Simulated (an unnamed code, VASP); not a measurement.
# SiSe2: VASP beside the unnamed code, part 2 of 2

Aim: how closely do two programs agree when they are given the same cell, functional and k mesh? The cell is taken from a series of runs on this material, whose earlier steps may have relaxed, scaled, displaced or heated it; both programs get it as it stands.

VASP 6.6.1 and the unnamed code.

So far: Set-up; the unnamed code: zone-centre phonons, PBE.

## (3) VASP: zone-centre phonons, PBE

Level of this step: PBE; plane waves and PAW (Si, Se) (VASP).

The same cell, functional, mesh and smearing now go to VASP, with its own data sets.

Lines of VASP's logs that name or quote its potential files are left out.

INCAR

```
SYSTEM = SiSe2
PREC = Accurate
ENCUT = 500
EDIFF = 1E-08
NELM = 120
ISMEAR = 1
SIGMA = 0.2
LREAL = .FALSE.
ALGO = Normal
GGA = PE
NBANDS = 14
LORBIT = 11
LWAVE = .FALSE.
LCHARG = .FALSE.
ISIF = 2
IBRION = 8
LASPH = .TRUE.
GGA_COMPAT = .FALSE.
NELMDL = -8
KPAR = 2
```

POSCAR

```
SiSe2
1.0
    3.3328362916      0.0000000000      0.0000000000
   -1.6664181458      2.9755885516      0.0000000000
    0.0000000000      0.0000000000     30.4600000000
Si Se
1 2
Direct
    0.3343004994      0.6686009986      0.3282994091
    0.6661830838      0.3323661673      0.3808886969
    0.6661830838      0.3323661673      0.2757101213
```

KPOINTS

```
Automatic mesh
0
Gamma
15 15 1
0 0 0
```

The projector-augmented-wave data sets are Si and Se (PBE family, release 64).

Run with:

```console
mpirun -np 2 vasp_std
```

Numbers of over 12 decimals in the logs are rounded to 6 here.

The program printed:

```text
[banner, memory and clock lines left out]
running    2 mpi-ranks, on    1 nodes
 distrk:  each k-point on    1 cores,    2 groups
 distr:  one band on    1 cores,    1 groups

 POSCAR found type information on POSCAR SiSe
 POSCAR found :  2 types and       3 ions
 LDA part: xc-table for (Slater+PW92), standard interpolation
 POSCAR, INCAR and KPOINTS ok, starting setup
 FFT: planning ... GRIDC
 FFT: planning ... GRID_SOFT
 FFT: planning ... GRID
 WAVECAR not read
 entering main loop
       N       E                     dE             d eps       ncg     rms          rms(c)
DAV:   1     0.118270420814E+03    0.11827E+03   -0.45307E+03  1792   0.750E+02
DAV:   2     0.131866896317E+01   -0.11695E+03   -0.10742E+03  3050   0.134E+02
DAV:   3    -0.119639884413E+02   -0.13283E+02   -0.13003E+02  2412   0.586E+01
DAV:   4    -0.123264890978E+02   -0.36250E+00   -0.35761E+00  2426   0.113E+01
DAV:   5    -0.123340846489E+02   -0.75956E-02   -0.75856E-02  2350   0.163E+00
DAV:   6    -0.123343205158E+02   -0.23587E-03   -0.23582E-03  2466   0.300E-01
DAV:   7    -0.123343297152E+02   -0.91993E-05   -0.91987E-05  2474   0.551E-02
DAV:   8    -0.123343300529E+02   -0.33774E-06   -0.33782E-06  2678   0.100E-02    0.575E+00
DAV:   9    -0.122082263589E+02    0.12610E+00   -0.12553E-01  2188   0.193E+00    0.334E+00
DAV:  10    -0.121768811519E+02    0.31345E-01   -0.12340E-01  2380   0.201E+00    0.384E-01
DAV:  11    -0.121764423226E+02    0.43883E-03   -0.12057E-02  2260   0.663E-01    0.265E-01
DAV:  12    -0.121762648763E+02    0.17745E-03   -0.70112E-04  2614   0.170E-01    0.113E-01
DAV:  13    -0.121762425887E+02    0.22288E-04   -0.18998E-04  2630   0.825E-02    0.421E-02
DAV:  14    -0.121762553468E+02   -0.12758E-04   -0.67694E-05  2440   0.456E-02    0.190E-02
[...]
DAV:  22    -0.121764896046E+02   -0.22027E-05   -0.43338E-08  2236   0.654E-04    0.196E-04
DAV:  23    -0.121764901275E+02   -0.52296E-06   -0.15780E-09  1886   0.194E-04    0.189E-04
DAV:  24    -0.121764910289E+02   -0.90136E-06   -0.13306E-08  2030   0.311E-04    0.749E-05
DAV:  25    -0.121764911410E+02   -0.11207E-06    0.36912E-10  1742   0.986E-05    0.591E-05
DAV:  26    -0.121764912764E+02   -0.13545E-06    0.78304E-11  1622   0.870E-05    0.247E-05
DAV:  27    -0.121764912933E+02   -0.16904E-07    0.74203E-10  1718   0.398E-05    0.883E-06
DAV:  28    -0.121764913035E+02   -0.10151E-07    0.82243E-10  1514   0.257E-05    0.556E-06
DAV:  29    -0.121764913060E+02   -0.25402E-08    0.85869E-10  1616   0.139E-05
   1 F= -.12176491E+02 E0= -.12175527E+02  d E =-.289164E-02
 Linear response reoptimize wavefunctions to high precision
DAV:   1    -0.121764913070E+02   -0.95645E-09    0.87516E-10  1736   0.675E-06
DAV:   2    -0.121764913070E+02   -0.47294E-10    0.87867E-10  1562   0.264E-06
 Linear response DOF=           6
 Linear response progress:
  Degree of freedom:   1/  6
       N       E                     dE             d eps       ncg     rms          rms(c)
RMM:   1    -0.154770303831E-01   -0.15477E-01    0.49819E-03  7346   0.790E-01
RMM:   2    -0.140202271333E-01    0.14568E-02   -0.94336E-04  5100   0.185E-01    0.691E-02
RMM:   3    -0.140022717168E-01    0.17955E-04   -0.37614E-05  5101   0.371E-02    0.406E-02
RMM:   4    -0.140037021582E-01   -0.14304E-05   -0.21821E-05  5121   0.306E-02    0.442E-03
RMM:   5    -0.139839659036E-01    0.19736E-04   -0.90963E-07  5469   0.593E-03    0.160E-03
RMM:   6    -0.139755062041E-01    0.84597E-05   -0.13959E-07  5653   0.198E-03    0.567E-04
RMM:   7    -0.139760995068E-01   -0.59330E-06   -0.11606E-08  5533   0.702E-04    0.735E-05
RMM:   8    -0.139759852379E-01    0.11427E-06    0.10069E-08  5830   0.130E-04    0.291E-05
RMM:   9    -0.139760947913E-01   -0.10955E-06    0.29368E-09  5671   0.682E-05    0.576E-06
RMM:  10    -0.139760726356E-01    0.22156E-07    0.19538E-09  5979   0.227E-05    0.331E-06
RMM:  11    -0.139760701703E-01    0.24653E-08   -0.24006E-09  5601   0.204E-05    0.611E-07
 first order change of Fermi-energy   0.48191E-04
 force on displaced ion       1 direction 1 :  -4.203  -0.001   0.000
 Linear response progress:
  Degree of freedom:   2/  6
       N       E                     dE             d eps       ncg     rms          rms(c)
RMM:   1    -0.159823044315E-01   -0.15982E-01    0.41289E-03  4200   0.799E-01
RMM:   2    -0.142952925467E-01    0.16870E-02   -0.10083E-03  2923   0.191E-01    0.695E-02
RMM:   3    -0.142844765226E-01    0.10816E-04   -0.39058E-05  2866   0.377E-02    0.408E-02
RMM:   4    -0.142905944678E-01   -0.61179E-05   -0.21754E-05  2964   0.303E-02    0.453E-03
RMM:   5    -0.142696365940E-01    0.20958E-04   -0.97053E-07  3133   0.595E-03    0.163E-03
RMM:   6    -0.142606144111E-01    0.90222E-05   -0.13448E-07  3186   0.197E-03    0.581E-04
RMM:   7    -0.142611483091E-01   -0.53390E-06   -0.20342E-08  3157   0.717E-04    0.836E-05
RMM:   8    -0.142610519503E-01    0.96359E-07   -0.18449E-09  3283   0.136E-04    0.321E-05
RMM:   9    -0.142611891774E-01   -0.13723E-06   -0.11390E-09  3212   0.743E-05    0.956E-06
RMM:  10    -0.142611530464E-01    0.36131E-07   -0.23488E-09  3257   0.263E-05    0.635E-06
RMM:  11    -0.142611471657E-01    0.58807E-08   -0.28968E-09  3256   0.376E-05    0.372E-06
 first order change of Fermi-energy  -0.75660E-01
 force on displaced ion       1 direction 2 :  -0.000  -3.794   0.000
 Linear response progress:
  Degree of freedom:   3/  6
       N       E                     dE             d eps       ncg     rms          rms(c)
RMM:   1    -0.353090658787E-01   -0.35309E-01    0.80098E-02  4673   0.108E+00
RMM:   2    -0.338074826745E-01    0.15016E-02   -0.21805E-03  2985   0.316E-01    0.126E-01
RMM:   3    -0.335581316993E-01    0.24935E-03   -0.27996E-04  3265   0.713E-02    0.806E-02
RMM:   4    -0.334230824744E-01    0.13505E-03   -0.10673E-04  3037   0.486E-02    0.406E-02
RMM:   5    -0.333762013827E-01    0.46881E-04   -0.28315E-05  3208   0.292E-02    0.847E-03
RMM:   6    -0.333912975654E-01   -0.15096E-04   -0.91245E-07  3210   0.650E-03    0.367E-03
RMM:   7    -0.334046718589E-01   -0.13374E-04   -0.17158E-07  3226   0.373E-03    0.467E-04
RMM:   8    -0.334038407896E-01    0.83107E-06    0.40573E-08  3285   0.847E-04    0.360E-04
RMM:   9    -0.334034919499E-01    0.34884E-06   -0.35881E-08  3346   0.745E-04    0.935E-05
RMM:  10    -0.334036129966E-01   -0.12105E-06    0.22464E-08  3298   0.263E-04    0.638E-05
RMM:  11    -0.334036982138E-01   -0.85217E-07    0.45792E-08  3315   0.321E-04    0.327E-05
RMM:  12    -0.334035841319E-01    0.11408E-06    0.78861E-08  3434   0.122E-04    0.161E-05
RMM:  13    -0.334035916715E-01   -0.75396E-08   -0.23986E-08  3436   0.773E-05    0.130E-05
 first order change of Fermi-energy  -0.15406E-04
 force on displaced ion       1 direction 3 :  -0.000   0.000 -10.561
 Linear response progress:
  Degree of freedom:   4/  6
       N       E                     dE             d eps       ncg     rms          rms(c)
RMM:   1    -0.721206325143E-01   -0.72121E-01    0.45736E-02  7405   0.156E+00
RMM:   2    -0.720647051906E-01    0.55927E-04   -0.24291E-03  5042   0.291E-01    0.926E-02
RMM:   3    -0.723269509722E-01   -0.26225E-03   -0.11124E-04  5234   0.593E-02    0.521E-02
RMM:   4    -0.727495219796E-01   -0.42257E-03   -0.57381E-05  5296   0.421E-02    0.658E-03
RMM:   5    -0.727286477181E-01    0.20874E-04   -0.25654E-06  5609   0.896E-03    0.238E-03
RMM:   6    -0.727275288593E-01    0.11189E-05   -0.94790E-08  5792   0.191E-03    0.104E-03
RMM:   7    -0.727348608024E-01   -0.73319E-05   -0.18158E-08  5442   0.837E-04    0.223E-04
RMM:   8    -0.727361197862E-01   -0.12590E-05    0.13928E-08  5842   0.268E-04    0.680E-05
RMM:   9    -0.727363260191E-01   -0.20623E-06    0.29341E-08  5836   0.987E-05    0.277E-05
RMM:  10    -0.727362501850E-01    0.75834E-07   -0.82004E-09  5658   0.756E-05    0.822E-06
RMM:  11    -0.727363297893E-01   -0.79604E-07   -0.20447E-09  6088   0.346E-05    0.340E-06
RMM:  12    -0.727363517645E-01   -0.21975E-07   -0.10247E-09  5409   0.297E-05    0.409E-07
RMM:  13    -0.727363523883E-01   -0.62377E-09    0.14121E-08  4702   0.246E-05    0.213E-07
 first order change of Fermi-energy  -0.95674E-04
 force on displaced ion       2 direction 1 :   0.177  -0.002   0.001
 Linear response progress:
  Degree of freedom:   5/  6
       N       E                     dE             d eps       ncg     rms          rms(c)
RMM:   1    -0.732009172721E-01   -0.73201E-01    0.47649E-02  4197   0.157E+00
RMM:   2    -0.730807338104E-01    0.12018E-03   -0.25200E-03  2865   0.296E-01    0.949E-02
RMM:   3    -0.733411928295E-01   -0.26046E-03   -0.11858E-04  2976   0.608E-02    0.532E-02
RMM:   4    -0.737598783372E-01   -0.41869E-03   -0.61003E-05  3050   0.427E-02    0.766E-03
RMM:   5    -0.737574730084E-01    0.24053E-05   -0.25292E-06  3211   0.830E-03    0.463E-03
RMM:   6    -0.737431115387E-01    0.14361E-04   -0.69440E-07  3060   0.425E-03    0.133E-03
RMM:   7    -0.737499683320E-01   -0.68568E-05   -0.28633E-08  3316   0.116E-03    0.366E-04
RMM:   8    -0.737537000723E-01   -0.37317E-05   -0.42063E-09  3028   0.473E-04    0.824E-05
RMM:   9    -0.737539398886E-01   -0.23982E-06    0.37032E-09  3314   0.185E-04    0.321E-05
RMM:  10    -0.737538986854E-01    0.41203E-07    0.12496E-08  3351   0.887E-05    0.819E-06
RMM:  11    -0.737540012367E-01   -0.10255E-06   -0.20510E-08  3390   0.534E-05    0.536E-06
RMM:  12    -0.737540202249E-01   -0.18988E-07    0.28513E-08  3367   0.575E-05    0.304E-06
RMM:  13    -0.737540253853E-01   -0.51603E-08    0.51099E-08  3434   0.493E-05    0.186E-06
 first order change of Fermi-energy   0.37792E-01
 force on displaced ion       2 direction 2 :   0.000   0.397   0.105
 Linear response progress:
  Degree of freedom:   6/  6
       N       E                     dE             d eps       ncg     rms          rms(c)
RMM:   1    -0.127621582252E+00   -0.12762E+00    0.61287E-02  3993   0.160E+00
RMM:   2    -0.125271858271E+00    0.23497E-02   -0.32570E-03  2921   0.340E-01    0.114E-01
RMM:   3    -0.125177840604E+00    0.94018E-04   -0.20811E-04  3184   0.767E-02    0.637E-02
RMM:   4    -0.125164041941E+00    0.13799E-04   -0.79192E-05  3113   0.398E-02    0.359E-02
RMM:   5    -0.125196361254E+00   -0.32319E-04   -0.19399E-05  3178   0.229E-02    0.780E-03
RMM:   6    -0.125208128824E+00   -0.11768E-04   -0.68573E-07  3230   0.470E-03    0.231E-03
RMM:   7    -0.125209321121E+00   -0.11923E-05   -0.20263E-07  3249   0.216E-03    0.654E-04
RMM:   8    -0.125211532512E+00   -0.22114E-05   -0.58091E-08  3268   0.926E-04    0.319E-04
RMM:   9    -0.125214350420E+00   -0.28179E-05   -0.64226E-08  3385   0.785E-04    0.171E-04
RMM:  10    -0.125216790039E+00   -0.24396E-05   -0.98010E-08  3316   0.794E-04    0.873E-05
RMM:  11    -0.125217552545E+00   -0.76251E-06    0.68820E-09  3466   0.382E-04    0.547E-05
RMM:  12    -0.125217894401E+00   -0.34186E-06    0.11627E-07  3518   0.254E-04    0.269E-05
RMM:  13    -0.125217865995E+00    0.28406E-07    0.38833E-08  3524   0.188E-04    0.117E-05
RMM:  14    -0.125217912210E+00   -0.46215E-07    0.55727E-09  3528   0.105E-04    0.870E-06
RMM:  15    -0.125217972640E+00   -0.60430E-07   -0.65069E-08  3560   0.101E-04    0.362E-06
RMM:  16    -0.125217980603E+00   -0.79623E-08   -0.58325E-09  3336   0.501E-05    0.284E-06
 first order change of Fermi-energy  -0.29285E+00
 force on displaced ion       2 direction 3 :   0.000   0.101  -8.837
 Linear response finished
```

OUTCAR, selected parts (step 3):

```text
ion  position               nearest neighbor table
   1  0.334  0.669  0.328-   3 2.52   2 2.52   3 2.52   2 2.52   3 2.54   2 2.54
   2  0.666  0.332  0.381-   1 2.52   1 2.52   1 2.54
   3  0.666  0.332  0.276-   1 2.52   1 2.52   1 2.54

  LATTYP: Found a base centered orthorhombic cell.
 ALAT       =     3.3328362916
 B/A-ratio  =     1.7856193892
 C/A-ratio  =     9.1393627934

 Subroutine GETGRP returns: Found  4 space group operations
 (whereof  2 operations were pure point group operations)

The static configuration has the point symmetry C_1h.
 The point group associated with its full space group is C_2v.

 Found     64 irreducible k-points:

   k-points           NKPTS =     64   k-points in BZ     NKDIM =     64   number of bands    NBANDS=     14

   dimension x,y,z NGX =    24 NGY =   28 NGZ =  224
   dimension x,y,z NGXF=    48 NGYF=   56 NGZF=  448

   ENCUT  =  500.0 eV  36.75 Ry    6.06 a.u.   6.08  6.22 55.54*2*pi/ulx,y,z

   NELECT =      16.0000    total number of electrons

 k-points in reciprocal lattice and weights: Automatic mesh
   0.00000000  0.00000000  0.00000000       0.004
   0.06666667  0.00000000  0.00000000       0.018
   0.13333333  0.00000000  0.00000000       0.018
   0.20000000  0.00000000  0.00000000       0.018
   0.26666667  0.00000000  0.00000000       0.018
   0.33333333  0.00000000  0.00000000       0.018
   0.40000000  0.00000000  0.00000000       0.018
   0.46666667  0.00000000  0.00000000       0.018
   0.00000000  0.06666667  0.00000000       0.009
[...]
0.00000000  0.46666667  0.00000000       0.009
   0.06666667  0.46666667  0.00000000       0.009

 average (electrostatic) potential at core
       1 -93.6586       2 -61.4259       3 -61.4259

  Total        1.7348058      0.4239323      0.0641478      0.0000000      0.0000000      0.0000000
  in kB        9.2012048      2.2484865      0.3402322      0.0000000      0.0000000      0.0000000
  external PRESSURE =       3.9299745 kB  Pullay stress =       0.0000000 kB

  energy-cutoff  :      500.00
  volume of cell :      302.08
      direct lattice vectors                 reciprocal lattice vectors
     3.332836292  0.000000000  0.000000000     0.300044740  0.168033984  0.000000000
    -1.666418146  2.975588552  0.000000000     0.000000000  0.336067969  0.000000000
     0.000000000  0.000000000 30.460000000     0.000000000  0.000000000  0.032829941

 POSITION                                       TOTAL-FORCE (eV/Angst)
 -----------------------------------------------------------------------------------
      0.00000      1.98948     10.00000        -0.000000      0.001199      0.000000
      1.66642      0.98898     11.60187         0.000000     -0.000599      0.021571
      1.66642      0.98898      8.39813         0.000000     -0.000599     -0.021571
 -----------------------------------------------------------------------------------
    total drift:                               -0.000000     -0.000072      0.000002

 Eigenvectors and eigenvalues of the dynamical matrix
 ----------------------------------------------------

   1 f  =   10.404009 THz    65.370316 2PiTHz  347.040380 cm-1    43.027504 meV
             X         Y         Z           dx          dy          dz
      0.000000  1.989481 10.000000    -0.000000    0.000000    0.921443
      1.666418  0.988985 11.601870     0.000000    0.000671   -0.274720
      1.666418  0.988985  8.398130     0.000000   -0.000671   -0.274720

   2 f  =    6.564230 THz    41.244271 2PiTHz  218.959129 cm-1    27.147460 meV
             X         Y         Z           dx          dy          dz
      0.000000  1.989481 10.000000    -0.921301    0.000000   -0.000000
      1.666418  0.988985 11.601870     0.274958    0.000000   -0.000000
      1.666418  0.988985  8.398130     0.274958    0.000000    0.000000

   3 f  =    6.338089 THz    39.823386 2PiTHz  211.415885 cm-1    26.212217 meV
             X         Y         Z           dx          dy          dz
      0.000000  1.989481 10.000000     0.000000   -0.705039    0.000000
      1.666418  0.988985 11.601870    -0.000000    0.210555   -0.455112
      1.666418  0.988985  8.398130    -0.000000    0.210555    0.455112

   4 f  =    6.090489 THz    38.267674 2PiTHz  203.156859 cm-1    25.188229 meV
             X         Y         Z           dx          dy          dz
      0.000000  1.989481 10.000000     0.000000    0.593033    0.000000
      1.666418  0.988985 11.601870    -0.000000   -0.176871   -0.541177
      1.666418  0.988985  8.398130     0.000000   -0.176871    0.541177

   5 f/i=    0.000642 THz     0.004035 2PiTHz    0.021422 cm-1     0.002656 meV
             X         Y         Z           dx          dy          dz
      0.000000  1.989481 10.000000    -0.000000   -0.000000    0.388513
      1.666418  0.988985 11.601870    -0.000000    0.000067    0.651559
      1.666418  0.988985  8.398130    -0.000000   -0.000067    0.651559

   6 f/i=    0.001958 THz     0.012302 2PiTHz    0.065307 cm-1     0.008097 meV
             X         Y         Z           dx          dy          dz
      0.000000  1.989481 10.000000     0.388850   -0.000000    0.000000
      1.666418  0.988985 11.601870     0.651458   -0.000000    0.000000
      1.666418  0.988985  8.398130     0.651458   -0.000000    0.000000

   7 f/i=    0.002605 THz     0.016368 2PiTHz    0.086895 cm-1     0.010774 meV
             X         Y         Z           dx          dy          dz
      0.000000  1.989481 10.000000    -0.000000   -0.388887   -0.000000
      1.666418  0.988985 11.601870    -0.000000   -0.651447   -0.000165
      1.666418  0.988985  8.398130    -0.000000   -0.651447    0.000165

   8 f/i=    2.758315 THz    17.331004 2PiTHz   92.007482 cm-1    11.407469 meV
             X         Y         Z           dx          dy          dz
      0.000000  1.989481 10.000000     0.000000   -0.000000   -0.000000
      1.666418  0.988985 11.601870     0.707107   -0.000000   -0.000000
      1.666418  0.988985  8.398130    -0.707107    0.000000   -0.000000

   9 f/i=    2.887740 THz    18.144204 2PiTHz   96.324631 cm-1    11.942727 meV
             X         Y         Z           dx          dy          dz
      0.000000  1.989481 10.000000    -0.000000   -0.000000   -0.000911
      1.666418  0.988985 11.601870     0.000000    0.707106    0.000199
      1.666418  0.988985  8.398130    -0.000000   -0.707106    0.000199

 ELASTIC MODULI CONTR FROM IONIC RELAXATION (kBar)
 Direction    XX          YY          ZZ          XY          YZ          ZX
 --------------------------------------------------------------------------------
 XX         -20.6974    -17.0339    -78.3772     -0.0000     -0.0000     -0.0000
 YY         -17.0339    -17.8445    -76.8521     -0.0000      0.0000     -0.0000
 ZZ         -78.3772    -76.8521   -336.6539     -0.0000      0.0000     -0.0000
 XY          -0.0000     -0.0000     -0.0000     -0.2475      0.0000     -0.0000
 YZ          -0.0000      0.0000      0.0000      0.0000     -0.0005      0.0000
 ZX          -0.0000     -0.0000     -0.0000     -0.0000      0.0000     -0.0000
 --------------------------------------------------------------------------------
```

## (4) Comparison

Known differences besides the potentials themselves: the unnamed code cuts the interaction across the vacuum, VASP repeats the sheet without a dipole correction; the data sets hold 36 valence electrons in the unnamed code (on its PAW soft_1 files) and 16 in VASP; the cutoff is 420 eV in the unnamed code and 500 eV in VASP. Total energies have different zeros and are not compared.

The two programs side by side:

```csv
quantity,unnamed code,VASP,difference
"optical mode 1 (imaginary, printed as negative) (cm⁻¹)",-96.5,-96.3,-0.1
"optical mode 2 (imaginary, printed as negative) (cm⁻¹)",-92.2,-92.0,-0.1
optical mode 3 (cm⁻¹),202.4,203.2,-0.38 %
optical mode 4 (cm⁻¹),210.5,211.4,-0.43 %
optical mode 5 (cm⁻¹),218.0,219.0,-0.45 %
optical mode 6 (cm⁻¹),346.8,347.0,-0.06 %
```

Modes are paired by rising frequency, not by their patterns, so a pair may set unlike modes beside each other; they are those without the splitting of longitudinal modes. Where the cell holds vacuum, a pressure given here is an average over it and none of the material.

## (5) Outcome

* r.m.s. difference of the optical zone-centre modes, each program's sorted by frequency (zone-centre phonons, PBE): 0.64 cm⁻¹

What this shows: The r.m.s. difference of the optical zone-centre modes, each program's sorted by frequency is 0.64 cm⁻¹ (zone-centre phonons, PBE). The data sets hold unlike numbers of valence electrons (36 in the unnamed code and 16 in VASP), so part of the differences may come from the potentials. Such differences can come from data sets, numerical settings and the points named under the comparisons, not from the functional's error against experiment.

[Lines on the potential files, build, host, timing and source positions are cut from VASP's logs without a mark.]

[Logs are printed without paths, hosts, clocks, repeated set-up lines and the standing remarks that a program may print on its own settings, such as how far it seeks lower states.]

[Hosts, paths, dates, database ids (printed as entryN), source tags and the programs' standing remarks are cut or masked in the printed files.]

[VASP runs that did not converge can be left out without a line of their own.]
